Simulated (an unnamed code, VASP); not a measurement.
# Ba2CoWO6: VASP beside the unnamed code

Aim: how closely do two programs agree when they are given the same cell, functional and k mesh? The cell is taken from a series of VASP runs on this material, whose earlier steps may have relaxed, scaled or displaced it; both programs get it as it stands.

Method: plane waves, with VASP 6.6.1 beside it; band structure at PBEsol, DFT+U, single point at PBEsol, DFT+U and band structure at PBEsol, DFT+U, spin-orbit coupling, in the unnamed code.

**1. The structure**

It takes space group Fm-3m (No. 225, cubic). Conventional cell: a = 8.059 Å, b = 8.059 Å, c = 8.059 Å, α = 90.00°, β = 90.00°, γ = 90.00°. Nearest to Ba lie 12 O at 2.85 Å. Nearest to Co lie 6 O at 2.09 Å. Nearest to W lie 6 O at 1.94 Å. O has 1 W at 1.94 Å and 1 Co at 2.09 Å and 4 Ba at 2.85 Å nearest. Farther neighbours and most contacts between anions are not listed.

**2. The unnamed code: band structure, PBEsol, DFT+U**

The unnamed code runs on its default PAW (the set named soft_2) files.

With cell and atoms fixed, the geometry can't cause a difference; cores, projectors, grids and the points listed under the comparison can.

The input, input.yaml:

```yaml
crystal:
  lattice:
    - [0.0, 4.0297098743, 4.0297098743]
    - [4.0297098743, 0.0, 4.0297098743]
    - [4.0297098743, 4.0297098743, 0.0]
  atoms:
    - { symbol: Ba, position: [0.25, 0.25, 0.25], spin: -0.004 }
    - { symbol: Ba, position: [0.75, 0.75, 0.75], spin: -0.004 }
    - { symbol: Co, position: [0.0, 0.0, 0.0], spin: 2.716 }
    - { symbol: W, position: [0.5, 0.5, 0.5], spin: -0.031 }
    - { symbol: O, position: [0.7405081563, 0.2594918437, 0.2594918437], spin: 0.057 }
    - { symbol: O, position: [0.2594918437, 0.7405081563, 0.2594918437], spin: 0.057 }
    - { symbol: O, position: [0.2594918437, 0.7405081563, 0.7405081563], spin: 0.057 }
    - { symbol: O, position: [0.7405081563, 0.2594918437, 0.7405081563], spin: 0.057 }
    - { symbol: O, position: [0.2594918437, 0.2594918437, 0.7405081563], spin: 0.057 }
    - { symbol: O, position: [0.7405081563, 0.7405081563, 0.2594918437], spin: 0.057 }
hamiltonian:
  xc: pbesol
  pseudopotentials: { kind: paw }
  hubbard: { sites: [{ species: Co, l: d, u_eff: 4.0 }] }
magnetization:
  spin_polarized: true
kpoints:
  mp_grid: { grid: [5, 5, 5] }
  band_path:
    path:
      - [0.0, 0.0, 0.0]
      - [0.18182, 0.0, 0.18182]
      - [0.36364, 0.0, 0.36364]
      - [0.5, 0.0, 0.5]
      - [0.5, 0.09091, 0.59091]
      - [0.5, 0.18182, 0.68182]
      - [0.5, 0.25, 0.75]
      - [0.45455, 0.29545, 0.75]
      - [0.40909, 0.34091, 0.75]
      - [0.375, 0.375, 0.75]
      - [0.20455, 0.20455, 0.40909]
      - [0.06818, 0.06818, 0.13636]
      - [0.04545, 0.04545, 0.04545]
      - [0.22727, 0.22727, 0.22727]
      - [0.40909, 0.40909, 0.40909]
      - [0.51136, 0.47727, 0.51136]
      - [0.55682, 0.38636, 0.55682]
      - [0.60227, 0.29545, 0.60227]
      - [0.61364, 0.25, 0.63636]
      - [0.56818, 0.25, 0.68182]
      - [0.51136, 0.25, 0.73864]
      - [0.5, 0.29545, 0.70455]
      - [0.5, 0.38636, 0.61364]
      - [0.5, 0.47727, 0.52273]
      - [0.47727, 0.47727, 0.54545]
      - [0.43182, 0.43182, 0.63636]
      - [0.38636, 0.38636, 0.72727]
      - [0.60227, 0.20455, 0.60227]
      - [0.55682, 0.11364, 0.55682]
      - [0.5, 0.0, 0.5]
    npoints: 1
scf:
  occupations: { method: gaussian, width: 0.05 }
  n_extra_bands: 14
output:
  forces: true
  stress: true
  eigenvalues: true
```

Started as:

```bash
$ dft run input.yaml --threads 4 --pin off --max-ram 9216MiB --backend cpu --events-out ev --progress --plain --runs-dir out
```

Numbers of over 12 decimals in the logs are rounded to 6 here.

Log:

```text
Ba: projections on atomic orbitals take those of the free atom [Kr 4d10] 5s2 5p6 6s2, of charge +0.00 (hamiltonian.pseudopotentials.projection_atoms); the dataset's partial waves leave at most 9.7e-6 of an orbital's norm unspanned inside its sphere
Co: projections on atomic orbitals take those of the free atom [Ne] 3s2 3p6 3d7 4s2, of charge +0.00 (hamiltonian.pseudopotentials.projection_atoms); the dataset's partial waves leave at most 1.4e-6 of an orbital's norm unspanned inside its sphere
W: projections on atomic orbitals take those of the free atom [Kr 4d10 4f14] 5s2 5p6 5d4 6s2, of charge +0.00 (hamiltonian.pseudopotentials.projection_atoms); the dataset's partial waves leave at most 6.5e-5 of an orbital's norm unspanned inside its sphere
O: projections on atomic orbitals take those of the free atom [He] 2s2 2p4, of charge +0.00 (hamiltonian.pseudopotentials.projection_atoms); the dataset's partial waves leave at most 1.9e-8 of an orbital's norm unspanned inside its sphere
scf.n_extra_bands = 14 over 44 filled bands (N_el = 87.0): the run solves 58 bands
Engine: dft, aarch64-unknown-linux-gnu
Pseudopotentials: kind: paw
Pseudopotential: Ba, paw, valence charge 10, recommended cutoff 420 eV (normal), Ba.paw
Pseudopotential: Co, paw, valence charge 17, recommended cutoff 420 eV (normal), Co.paw
Pseudopotential: W, paw, valence charge 14, recommended cutoff 420 eV (normal), W.paw
Pseudopotential: O, paw, valence charge 6, recommended cutoff 420 eV (normal), O.paw
Functional definition: PBEsol
  exchange = pbesol_x
  correlation = pbesol_c
Crystal: 10 atoms, lattice volume = 130.873 Å³
Basis set: ecut = 420 eV, 2637 PW (Γ), exchange–correlation on 80×80×80 points (8 copies of the dense FFT grid, shifted against one another)
Bands: 58, of which v1, the nominal top of the filled ones, is band 44 counted from 1 (43 counted from 0)
Symmetry: 48 space group operations
Space group: Fm-3m (ITA 225), of the structure as read, at distance tolerance 5.1e-5 Å
Magnetic group: BNS 225.116 (UNI 1618), of the structure as read, at distance tolerance 5.1e-5 Å
k-points: 10 of 125
Non-local potential: Ba, projectors of the file, l = 0: 3, l = 1: 2, l = 2: 2, l = 3: 2
Non-local potential: Co, projectors of the file, l = 0: 3, l = 1: 2, l = 2: 3, l = 3: 1
Non-local potential: W, projectors of the file, l = 0: 3, l = 1: 2, l = 2: 2, l = 3: 1
Non-local potential: O, projectors of the file, l = 0: 2, l = 1: 2, l = 2: 1
PAW form: soft (Blöchl's): semilocal exchange-correlation on the pseudo side does not see the compensation charge
PAW frozen core: Ba, regenerated for the run's functional, and the local potential with it (the file was generated under x = pbe(κ = 0.804, μ = 0.219515), c = pbe(β = 0.066725))
PAW frozen core: Co, regenerated for the run's functional, and the local potential with it (the file was generated under x = pbe(κ = 0.804, μ = 0.219515), c = pbe(β = 0.066725))
PAW frozen core: W, regenerated for the run's functional, and the local potential with it (the file was generated under x = pbe(κ = 0.804, μ = 0.219515), c = pbe(β = 0.066725))
PAW frozen core: O, regenerated for the run's functional, and the local potential with it (the file was generated under x = pbe(κ = 0.804, μ = 0.219515), c = pbe(β = 0.066725))
PAW one-centre angular grid: Ba, 194 points (default); XC on 64 Gauss nodes
PAW one-centre angular grid: Co, 590 points (default); XC on 64 Gauss nodes
PAW one-centre angular grid: W, 590 points (default); XC on 64 Gauss nodes
PAW one-centre angular grid: O, 110 points (default); XC on 64 Gauss nodes
Initial density: superposition of atomic densities (chi_scale 0.1, normalization cell, long waves kept (reshape's long-wave potential 0.01 eV rms))
Starting moments: Σ|m| = 3.097 μB on 10 of 10 sites
Initial wavefunctions: pseudopotential atomic-orbital guess
Functional: x = pbesol(κ = 0.804, μ = 0.123457), c = pbesol(β = 0.046)
SCF iter   1: F=—  HF=-30458.891557 eV  |F-HF|=—  |Δ(HF+E_count)|=         —  Δρ=2.04e-1 (↑6.44e-2 ↓2.04e-1)  dr2=1.08e2  dr2_m=7.05e0  M=1.476 μB ∫|m|=1.500 μB  β_m=0.30  ethr=3.10e-3  ⟨swp⟩=11.2  Hψ=6462  notcnv=0  defer=14
preconditioner: auto → Kerker (q_TF=auto, 2.549 Å⁻¹)  [metal: Δε(μ)=0.006 eV  Ē_g=13.994 eV  σ=0.050 eV  W_gap=0.07  n_scr=26 (ndim 8)  ℏωp=27.4 eV  f_vac=0.000  D(μ)=11.38/eV (n_scr^D=136)]
spin=Collinear: Kerker preconditioning applied to the charge; magnetization (m = ρ↑ − ρ↓) channel mixes plain (no charge-response kernel on spin).
SCF iter   2: F=—  HF=-30450.253927 eV  |F-HF|=—  |Δ(HF+E_count)|=    8.64e0  Δρ=8.09e-2 (↑3.73e-2 ↓8.09e-2)  dr2=1.69e1  dr2_m=1.43e0  M=3.000 μB ∫|m|=3.133 μB  β_m=0.30  ethr=3.10e-3  ⟨swp⟩=4.0  Hψ=2830  notcnv=0  defer=145
SCF iter   3: F=—  HF=-30447.947776 eV  |F-HF|=—  |Δ(HF+E_count)|=    2.31e0  Δρ=4.13e-2 (↑2.73e-2 ↓4.13e-2)  dr2=8.31e0  dr2_m=5.84e-1  M=3.000 μB ∫|m|=3.082 μB  β_m=0.30  ethr=3.10e-3  ⟨swp⟩=3.1  Hψ=2472  notcnv=0  defer=154
SCF iter   4: F=—  HF=-30446.602511 eV  |F-HF|=—  |Δ(HF+E_count)|=    1.35e0  Δρ=3.07e-2 (↑3.07e-2 ↓1.76e-2)  dr2=1.44e0  dr2_m=3.89e-1  M=3.000 μB ∫|m|=3.114 μB  β_m=0.30  ethr=3.10e-3  ⟨swp⟩=4.5  Hψ=2959  notcnv=0  defer=167
[...]
SCF iter   6: F=-30447.358872 eV  HF=-30447.358872 eV  |F-HF|=6.37e-9  |Δ(HF+E_count)|=   1.77e-8  Δρ=1.73e-6 (↑1.73e-6 ↓1.20e-6)  dr2=5.48e-9  dr2_m=1.09e-10  M=3.000 μB ∫|m|=3.053 μB  ethr=1.02e-10  ⟨swp⟩=2.0  Hψ=6388  notcnv=0
SCF iter   7: F=-30447.358872 eV  HF=-30447.358872 eV  |F-HF|=6.34e-9  |Δ(HF+E_count)|=    0.00e0  Δρ=1.73e-6 (↑1.73e-6 ↓1.19e-6)  dr2=5.46e-9  dr2_m=1.10e-10  M=3.000 μB ∫|m|=3.053 μB  ethr=6.30e-12  ⟨swp⟩=2.1  Hψ=6543  notcnv=0
SCF 2 converged in 7 iterations: F = -30447.358872 eV  dr2 = 5.46e-9
iter 1 solved again at ethr=6.48e-8 eV; its pass at ethr=3.10e-3 eV (dr2=5.64e-5 eV) is discarded
SCF iter   1: F=—  HF=-30447.358872 eV  |F-HF|=—  |Δ(HF+E_count)|=         —  Δρ=1.90e-6 (↑1.90e-6 ↓1.24e-6)  dr2=6.89e-9  dr2_m=1.59e-10  M=3.000 μB ∫|m|=3.053 μB  β_m=0.30  ethr=6.48e-8  ⟨swp⟩=3.9  Hψ=17696  notcnv=0
eigensolver tolerance schedule: the retry pair's looser diagonalisation over-reported the residual by 8179.47 of it (diagonalisation noise at 0.21 of the residual, at the tolerance the schedule requests for it); recorded, not acted on — ethr = c·dr2/N_el stays at c = 1.0e-1
preconditioner: auto → Resta (q_TF=auto, 2.549 Å⁻¹)  ε∞=4.9  [insulator: Δε(μ)=1.825 eV  Ē_g=13.905 eV  σ=0.050 eV  W_gap=1.00  n_scr=26 (ndim 8)  ℏωp=27.4 eV  f_vac=0.000  D(μ)=0.00/eV (n_scr^D=0)  ε∞_Penn≈4.9]
spin=Collinear: Resta preconditioning applied to the charge; magnetization (m = ρ↑ − ρ↓) channel mixes plain (no charge-response kernel on spin).
SCF iter   2: F=-30447.358872 eV  HF=-30447.358872 eV  |F-HF|=6.11e-10  |Δ(HF+E_count)|=   3.24e-8  Δρ=5.39e-7 (↑5.39e-7 ↓3.23e-7)  dr2=6.76e-10  dr2_m=5.00e-11  M=3.000 μB ∫|m|=3.053 μB  ethr=7.93e-12  ⟨swp⟩=9.3  Hψ=11045  notcnv=0
SCF 3 converged in 2 iterations: F = -30447.358872 eV  dr2 = 6.76e-10
Symmetry: 4 space group operations
k-points: 39 of 125
iter 1 solved again at ethr=4.44e-11 eV; its pass at ethr=1.15e-6 eV (dr2=3.86e-8 eV) is discarded
SCF iter   1: F=—  HF=-30447.358872 eV  |F-HF|=—  |Δ(HF+E_count)|=         —  Δρ=5.37e-7 (↑5.37e-7 ↓3.22e-7)  dr2=6.70e-10  dr2_m=4.98e-11  M=3.000 μB ∫|m|=3.053 μB  ethr=4.44e-11  ⟨swp⟩=2.0  Hψ=51819  notcnv=0
spin=Collinear: Resta preconditioning applied to the charge; magnetization (m = ρ↑ − ρ↓) channel mixes plain (no charge-response kernel on spin).
SCF iter   2: F=—  HF=-30447.358871 eV  |F-HF|=—  |Δ(HF+E_count)|=   8.16e-7  Δρ=3.90e-5 (↑2.32e-5 ↓3.90e-5)  dr2=4.36e-6  dr2_m=1.95e-7  M=3.000 μB ∫|m|=3.053 μB  ethr=1.15e-6  ⟨swp⟩=1.0  Hψ=12324  notcnv=0
SCF iter   3: F=—  HF=-30447.358872 eV  |F-HF|=—  |Δ(HF+E_count)|=   8.25e-7  Δρ=2.72e-6 (↑2.21e-6 ↓2.72e-6)  dr2=4.52e-8  dr2_m=8.89e-10  M=3.000 μB ∫|m|=3.053 μB  ethr=1.15e-10  ⟨swp⟩=3.0  Hψ=12884  notcnv=0
SCF iter   4: F=-30447.358872 eV  HF=-30447.358872 eV  |F-HF|=1.64e-10  |Δ(HF+E_count)|=   9.38e-9  Δρ=2.59e-7 (↑1.87e-7 ↓2.59e-7)  dr2=1.56e-10  dr2_m=3.16e-12  M=3.000 μB ∫|m|=3.053 μB  ethr=5.69e-11  ⟨swp⟩=1.0  Hψ=9360  notcnv=0
an SCF along what the orbitals of the run's state read of its open shells (or to have them read: on a GPU, or by another smearing), with 44 of the crystal's symmetry operations given up (39 k-points in place of 10), reached no lower state that the run goes on to. This is no proof of a minimum
NSCF: frozen V_eff on 30 k-points
SCF converged after 2 iterations
Magnetization: 3.0000 μB (45.0000 up, 42.0000 down)
Absolute magnetization: 3.0516 μB (∫|ρ↑−ρ↓|, with the PAW one-centre terms)
Spin contamination: 0.0086 ħ² per cell (⟨S²⟩ above its minimum at these occupations)
Per-site moments (μB) at R_I (Å): [(-0.00146585, 1.175816), (-0.00146585, 1.175816), (2.588595, 0.862683), (0.016784, 0.799572), (0.037290, 0.799572), (0.037290, 0.799572), (0.037290, 0.799572), (0.037290, 0.799572), (0.037290, 0.799572), (0.037290, 0.799572)]
Free energy (F): -30447.358872 eV
Harris-Foulkes:  -30447.358872 eV  (|F-HF|=6.11e-10)
Internal energy: -30447.358872 eV  (E = F + TS)
E sigma→0 (E₀):  -30447.358872 eV
Fermi energy:    11.976332 eV
--- Per-component energies (eV) ---
  E_band       = -502.101180
  E_kinetic    = 2279.349042
  E_local      = -7438.423801  (includes V_loc(G=0)·N_el)
  E_nonlocal   = 872.573437
  E_hartree    = 2986.473495
  E_xc         = -1193.237267
  E_vxc        = -1274.467431  (∫ρ·V_xc dr)
  E_hubbard    = 0.689723  (on-site DFT+U / exact-exchange correction)
  E_vhub       = -13.114159  (the Hubbard potential's part of the band-sum identity)
  E_paw        = -21113.916031  (= ΣΔE_a)
  E_vpaw       = -900.981646  (= ΣTr[D̂ρ^β])
  E_aug_tail   = 0.014548  (compensation charges beyond the density's cutoff)
  E_ewald      = -6841.806823
  E_core_change = 0.924805  (= ΣΔE_core)
  E_smearing   = -0.000000  (= −TS)
  E_closure    = 0.000000  (closes the sum)
  Σ components = -30447.358872   (vs F -30447.358872, Δ=0.00e0)
--- Forces (eV/Å), atoms counted from 1 ---
  atom   1  Ba     0.03359006     0.03359006     0.03359006
  atom   2  Ba    -0.03359006    -0.03359006    -0.03359006
  atom   3  Co     0.00000000     0.00000000    -0.00000000
  atom   4  W      0.00000000     0.00000000     0.00000000
  atom   5  O      0.52376725    -0.01328506    -0.01328506
  atom   6  O     -0.01328506     0.52376725    -0.01328506
  atom   7  O     -0.52376725     0.01328506     0.01328506
  atom   8  O      0.01328506    -0.52376725     0.01328506
  atom   9  O     -0.01328506    -0.01328506     0.52376725
  atom  10  O      0.01328506     0.01328506    -0.52376725
  max |Σ_I F_I| component: 2.43e-17 eV/Å
--- Stress (GPa, compression-positive) ---
       -0.738398       0.217949       0.217949
        0.217949      -0.738398       0.217949
        0.217949       0.217949      -0.738398
  P = ⅓ Tr σ = -0.7384 GPa (-7.384 kbar)
--- Band table (eV; the first three rows and the last of 38) ---
  k-point 0 ↑: bands = [... 40 lower, 10.1903, 10.1903, 10.4741, 10.4741, 10.4891, 13.9227, 13.9930, 13.9930, ... 10 higher]
  k-point 1 ↑: bands = [... 40 lower, 10.2253, 10.2397, 10.3659, 10.5578, 10.5667, 13.9638, 13.9937, 14.0256, ... 10 higher]
  k-point 2 ↑: bands = [... 40 lower, 9.9168, 9.9338, 10.1126, 11.0417, 11.0470, 13.9501, 14.0028, 14.0207, ... 10 higher]
  k-point 18 ↓: bands = [... 40 lower, 10.5919, 10.8133, 13.8655, 14.0325, 14.2241, 14.3718, 15.1545, 15.3736, ... 10 higher]
Occupation matrices written to <dir>
```

Wall time 100 s (4 threads of Arm Neoverse V1, shared host); peak memory 1.9 GiB; 6 min of CPU time.

(Continued in part 2 of 4.)

[Lines on the potential files, build, host, timing and source positions are cut from VASP's logs without a mark.]

[Logs are printed without paths, hosts, clocks, repeated set-up lines and the standing remarks that a program may print on its own settings, such as how far it seeks lower states.]

[Hosts, paths, dates, database ids (printed as entryN), source tags and the programs' standing remarks are cut or masked in the printed files.]
